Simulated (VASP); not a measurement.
A cell of CoPt (L1_0) near equilibrium:

```yaml
crystal:
  lattice:
    - [2.65824, 0.00000, 0.00000]
    - [0.00000, 2.65824, 0.00000]
    - [0.00000, 0.00000, 3.65404]
  atoms:
    - { symbol: Co, position: [0.00000, 0.00000, 0.00000], spin: 1.8 }
    - { symbol: Pt, position: [0.50000, 0.50000, 0.50000], spin: 0.4 }
```

Level of theory: PBEsol GGA, VASP's PBE PAW potentials (set 64) (plane waves; VASP).

| run | ΔE (meV/atom) | σxx | σyy | σzz | largest shear component, with its sign (GPa) | largest force (eV/Å) | moment (μB) |
|---|---|---|---|---|---|---|---|
| as it is | 0.0 | 0.22 | 0.22 | -0.05 | 0.00 | 0.000 | 2.22 |
| after one change | 1.1 | -1.23 | -3.05 | -2.70 | 0.00 | 0.000 | 2.23 |
Stress is in GPa, positive when the cell is compressed.

**Question.** Which change was made?
A. biaxial strain of +0.5 % in the yz plane
B. atom 2 (Pt) moved by -0.200 Å along x
C. uniaxial strain of -1.5 % along z
D. isotropic strain of +1.0 %

**Answer.** A, biaxial strain of +0.5 % in the yz plane

The compound is CoPt in the L1_0 structure. The spin order is the one that the start imposed; others were not tried in this run.
